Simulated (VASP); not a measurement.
OSZICAR of a VASP run on HgS (space group P3_221):

OSZICAR:
```
       N       E                     dE             d eps       ncg     rms          rms(c)
DAV:   1     0.328965093256E+04    0.32897E+04   -0.46446E+00  1280   0.186E+01    0.964E+00
DAV:   2     0.328869243014E+04   -0.95850E+00   -0.72174E+00  1296   0.160E+01    0.271E+01
DAV:   3     0.328793231262E+04   -0.76012E+00   -0.84359E-01  1472   0.361E+00    0.301E+01
DAV:   4     0.328706461047E+04   -0.86770E+00   -0.20679E+00  1352   0.509E+00    0.233E+01
DAV:   5     0.329181078932E+04    0.47462E+01   -0.13855E+01  1312   0.131E+01    0.101E+01
DAV:   6     0.329169321741E+04   -0.11757E+00   -0.36408E+00  1288   0.767E+00    0.104E+01
DAV:   7     0.329151109476E+04   -0.18212E+00   -0.59965E-02  1320   0.112E+00    0.112E+01
DAV:   8     0.329187863133E+04    0.36754E+00   -0.49233E-03  1464   0.510E-01    0.884E+00
DAV:   9     0.329253021595E+04    0.65158E+00   -0.54603E-02  1312   0.102E+00    0.604E+00
DAV:  10     0.329327182427E+04    0.74161E+00   -0.47440E-02  1352   0.132E+00    0.373E+00
DAV:  11     0.329318503426E+04   -0.86790E-01   -0.15760E-02  1304   0.745E-01    0.472E+00
DAV:  12     0.329322847020E+04    0.43436E-01   -0.73946E-03  1296   0.456E-01    0.397E+00
DAV:  13     0.329309248358E+04   -0.13599E+00   -0.44666E-03  1416   0.407E-01    0.405E+00
DAV:  14     0.329307223653E+04   -0.20247E-01   -0.21812E-03  1328   0.286E-01    0.350E+00
DAV:  15     0.329309379879E+04    0.21562E-01   -0.35563E-03  1592   0.395E-01    0.284E+00
DAV:  16     0.329317383625E+04    0.80037E-01   -0.56267E-03  1400   0.419E-01    0.195E+00
DAV:  17     0.329322226979E+04    0.48434E-01   -0.18720E-03  1432   0.237E-01    0.154E+00
DAV:  18     0.329330488476E+04    0.82615E-01   -0.16655E-03  1368   0.220E-01    0.930E-01
DAV:  19     0.329334448922E+04    0.39604E-01   -0.32512E-04  1432   0.114E-01    0.844E-01
DAV:  20     0.329337223166E+04    0.27742E-01   -0.17290E-04  1344   0.715E-02    0.593E-01
DAV:  21     0.329342905228E+04    0.56821E-01   -0.19678E-04  1336   0.116E-01    0.170E-01
DAV:  22     0.329345174690E+04    0.22695E-01   -0.77048E-05  1296   0.490E-02    0.992E-02
DAV:  23     0.329345777585E+04    0.60289E-02   -0.16144E-05  1440   0.239E-02    0.768E-02
DAV:  24     0.329347010026E+04    0.12324E-01   -0.79921E-06  1312   0.197E-02    0.931E-02
DAV:  25     0.329347950062E+04    0.94004E-02   -0.89052E-06  1336   0.189E-02    0.128E-01
DAV:  26     0.329347888172E+04   -0.61889E-03   -0.63069E-06  1392   0.158E-02    0.941E-02
DAV:  27     0.329347773958E+04   -0.11421E-02   -0.55644E-06  1248   0.131E-02    0.762E-02
DAV:  28     0.329347747949E+04   -0.26009E-03   -0.21735E-06  1080   0.846E-03    0.488E-02
DAV:  29     0.329347684070E+04   -0.63879E-03   -0.85160E-07   848   0.548E-03    0.320E-02
DAV:  30     0.329347607108E+04   -0.76962E-03   -0.40082E-07   656   0.434E-03    0.147E-02
DAV:  31     0.329347515741E+04   -0.91367E-03   -0.16033E-07   664   0.285E-03    0.449E-03
DAV:  32     0.329347475016E+04   -0.40725E-03   -0.77752E-08   656   0.198E-03    0.236E-03
DAV:  33     0.329347463945E+04   -0.11071E-03   -0.24747E-08   664   0.106E-03    0.379E-03
DAV:  34     0.329347485659E+04    0.21715E-03   -0.11641E-08   664   0.795E-04    0.231E-03
DAV:  35     0.329347504733E+04    0.19074E-03   -0.14847E-08   664   0.750E-04    0.877E-04
DAV:  36     0.329347520734E+04    0.16001E-03   -0.75224E-09   664   0.573E-04    0.317E-04
DAV:  37     0.329347520367E+04   -0.36724E-05   -0.29595E-09   664   0.447E-04    0.129E-04
DAV:  38     0.329347521618E+04    0.12508E-04   -0.57294E-10   664   0.386E-04    0.784E-05
DAV:  39     0.329347522573E+04    0.95516E-05   -0.24189E-10   664   0.368E-04    0.518E-05
DAV:  40     0.329347523372E+04    0.79882E-05   -0.19221E-10   664   0.368E-04    0.448E-05
DAV:  41     0.329347523697E+04    0.32488E-05   -0.18103E-10   664   0.367E-04    0.335E-05
DAV:  42     0.329347523984E+04    0.28723E-05   -0.63692E-11   664   0.367E-04    0.473E-05
DAV:  43     0.329347523805E+04   -0.17907E-05   -0.31636E-11   664   0.365E-04    0.220E-05
DAV:  44     0.329347523594E+04   -0.21065E-05   -0.24644E-11   664   0.365E-04    0.111E-05
DAV:  45     0.329347523761E+04    0.16689E-05   -0.91708E-12   664   0.367E-04    0.332E-05
DAV:  46     0.329347523746E+04   -0.15028E-06   -0.77306E-13   648   0.366E-04
   1 F= 0.32934752E+04 E0= 0.32934752E+04  d E =-.642972E-14  mag=    -0.0000     0.0000    -0.0000
       N       E                     dE             ncg
       N       E                     dE             ncg
       N       E                     dE             ncg
       N       E                     dE             ncg
       N       E                     dE             ncg
       N       E                     dE             ncg
       N       E                     dE             ncg
```

Q: Which electronic solver shows in the log?

A: It is blocked Davidson (ALGO = Normal, or the opening steps of other solvers). The INCAR had ALGO = Normal.

Q: How was spin treated?

A: With non-collinear spinors: mag has three components.

Q: Can the final energy be trusted as converged?

A: The calculation finished and met its thresholds. It stopped with EDIFF = 1E-6, NELM = 200 (modified Becke-Johnson potential (mBJ) with spin-orbit coupling, plane waves, VASP's PBE PAW potentials (set 64)). mBJ is a potential without an energy functional, so only the levels count.  Without a dispersion term in the relaxation, distances and binding between the weakly bound layers, chains or molecules are unreliable, and so is what depends on them.

The structure comes from a computed database's HgS entry (P3_221), the cinnabar structure with its Hg–S chains. It was relaxed first. The cell's shape comes from a PBE relaxation.
